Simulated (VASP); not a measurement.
VASP runs on NiSi2 (fluorite) share one base input (PBE GGA, plane waves, VASP's PBE PAW potentials (set 64)) and change the settings named in each case.

### INCAR
```
LREAL  =  .FALSE.
SYSTEM  =  NiSi2
LASPH  =  .TRUE.
ENCUT  =  400
EDIFF  =  1E-6   # SCF stop (eV)
ISIF  =  2   # forces and stress, cell fixed
ISMEAR  =  1
ALGO  =  Normal   # blocked Davidson
LCHARG  =  .FALSE.
LMAXMIX  =  4   # l cut-off of mixed one-centre charges
LWAVE  =  .FALSE.
GGA  =  PE   # PBE
SIGMA  =  0.1   # width (eV)
NELM  =  100   # most electronic steps
PREC  =  Accurate
```

**POSCAR**
```
NiSi2
1
    0.0000000000     2.7730300000     2.7697730000
    2.7641380000     0.0000000000     2.7697730000
    2.7641380000     2.7730300000     0.0000000000
Si Ni
2 1
Direct
  0.2500000000   0.2500000000   0.2500000000
  0.7500000000   0.7500000000   0.7500000000
 -0.0072690000   0.0072690000   0.0072690000
```

### KPOINTS
```
Automatic mesh
0
Gamma
9 9 9
0 0 0
```

POTCAR, in this order: Si Ni (PBE.64 set). Program: vasp_std.

```tsv
change	E(σ→0) (eV/atom)	pressure (GPa)	largest force (eV/Å)	−TS (eV)	irreducible k-points
base run	-5.7767	-6.35	0.306	0.0007	125
KPOINTS 5×5×5 Monkhorst-Pack mesh	-5.7591	-7.00	0.322	-0.0010	27
KPOINTS 6×6×6 Monkhorst-Pack mesh	(withheld)	(withheld)	0.297	(withheld)	108
KPOINTS 7×7×7 Monkhorst-Pack mesh	-5.7748	-7.38	0.307	-0.0014	64
KPOINTS 10×10×10 Monkhorst-Pack mesh	(withheld)	(withheld)	0.297	0.0007	500
```

### Question
Complete the blanks.

### Answer

- KPOINTS 6×6×6 Monkhorst-Pack mesh, E(σ→0) (eV/atom): -5.7702
- KPOINTS 6×6×6 Monkhorst-Pack mesh, pressure (GPa): -6.85
- KPOINTS 6×6×6 Monkhorst-Pack mesh, −TS (eV): -0.0003
- KPOINTS 10×10×10 Monkhorst-Pack mesh, E(σ→0) (eV/atom): -5.7739
- KPOINTS 10×10×10 Monkhorst-Pack mesh, pressure (GPa): -6.52

Left out are runs that ran out of time, are held back, or changed the cell or the kind of run, fixed moments of cells without a moment, rows past the twelfth, gaps on odd meshes, pressures of charged cells and columns that move by less than the noise.

The compound is NiSi2 in the fluorite structure. The cell was not relaxed at this level, it is distorted from the ideal structure. The run is not spin-polarised, so no magnetic state was tried.
